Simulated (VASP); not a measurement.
VASP runs on NiBr₂ share one base input (PBE GGA, plane waves, VASP's PBE PAW potentials (set 64)) and change the settings named in each case.

### INCAR
```
# general
SYSTEM  = NiBr2
PREC    = Accurate
ENCUT   = 300   # plane-wave cut-off (eV)
LREAL   = .False.   # projection in real space or not
LASPH   = .True.

# electronic loop
EDIFF   = 1E-6   # SCF stop (eV)
NELM    = 100   # most electronic steps
ALGO    = Normal   # blocked Davidson
LMAXMIX = 4

# smearing
ISMEAR  = -1   # Fermi-Dirac
SIGMA   = 0.1   # width (eV)

# functional
GGA     = PE   # PBE

# spin
ISPIN   = 2   # spin-polarised
MAGMOM  = 2.0 2*0.0

# ions
ISIF    = 2   # forces and stress, cell fixed

# output
LWAVE   = .False.
LCHARG  = .False.
LORBIT  = 11   # lm-projected
```

POSCAR:
```
NiBr2
1
    3.2341440000     0.0000000000     0.0000000000
   -1.6170720000     2.8008510000     0.0000000000
    0.0000000000     0.0000000000    17.0819680000
Ni Br
1 2
Direct
  0.6666670000   0.3333330000   0.5000000000
  0.3333330000   0.6666670000   0.4097890000
  0.3333330000   0.6666670000   0.5902110000
```

### KPOINTS
```
Automatic mesh
0
Gamma
5 5 1
0 0 0
```

POTCAR, in this order: Ni Br (PBE.64 set). Program: vasp_std.

```
change                                                                                                                                         E(σ→0) (eV/atom)  largest force (eV/Å)  moment (μB)    −TS (eV)
---------------------------------------------------------------------------------------------------------------------------------------------  ----------------  --------------------  -----------  ----------
base run                                                                                                                                                -2.8013                 1.473         1.85     -0.0850
GGA removed, POTCAR Ni Br (LDA.64 set)                                                                                                                  -3.5500            (withheld)   (withheld)  (withheld)
GGA_COMPAT = .FALSE., ISPIN removed, LNONCOLLINEAR = .TRUE., LSORBIT = .TRUE., MAGMOM = 0.0 0.0 2.0 0.0 0.0 0.0 0.0 0.0 0.0, program vasp_ncl           -2.8250                 1.484            -     -0.0848
KPOINTS 4×4×1 Γ-centred mesh                                                                                                                            -2.7931            (withheld)   (withheld)  (withheld)
LDAU = .TRUE., LDAUJ = 0 0, LDAUL = 2 -1, LDAUTYPE = 2, LDAUU = 8.0 0                                                                                   -1.9106                 1.543         2.00     -0.0002
```

Question: Fill in the missing entries.

Answer: 
- GGA removed, POTCAR Ni Br (LDA.64 set), largest force (eV/Å): 0.611
- GGA removed, POTCAR Ni Br (LDA.64 set), moment (μB): 1.16
- GGA removed, POTCAR Ni Br (LDA.64 set), −TS (eV): -0.1319
- KPOINTS 4×4×1 Γ-centred mesh, largest force (eV/Å): 1.474
- KPOINTS 4×4×1 Γ-centred mesh, moment (μB): 1.81
- KPOINTS 4×4×1 Γ-centred mesh, −TS (eV): -0.0889

Energies of different potentials or functionals have different zeros.  The cell holds a wide vacuum, so values per volume refer to the whole cell.

Left out are runs that ran out of time, are held back, or changed the cell or the kind of run, fixed moments of cells without a moment, rows past the twelfth, gaps on odd meshes, pressures of charged cells and columns that move by less than the noise.

The cell is a single NiBr₂ sheet with vacuum, in a hypothetical, unrelaxed structure with trigonal-prismatic Ni (P-6m2). Real NiBr₂ has layers with octahedral Ni.
